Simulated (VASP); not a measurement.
Input:

```yaml
crystal:
  lattice:
    - [0.00000, 2.04171, 2.04171]
    - [2.04171, 0.00000, 2.04171]
    - [2.04171, 2.04171, 0.00000]
  atoms:
    - { symbol: Li, position: [0.99693, 0.00308, 0.99042] }
    - { symbol: F, position: [0.50307, 0.49692, 0.50958] }
```

Computed with PBE GGA, VASP's PBE PAW potentials (set 64) (plane waves; VASP 6.6.1). Run with 400 eV cut-off, 7×7×7 Γ-centred mesh, Gaussian smearing of 0.010 eV, potentials Li_sv F.

At this cut-off the stress carries a Pulay error, which pulls relaxed volumes low.

Problem. Give the stress tensor in GPa (positive for a compressed cell).

Solution. 
```
-12.99   -0.02    0.00
 -0.02  -12.79    0.00
  0.00    0.00  -13.06
```
The pressure is its mean diagonal, -12.95 GPa.

The structure comes from a computed database's LiF entry; how it stands against other phases isn't given here. The cell was not relaxed at this level.
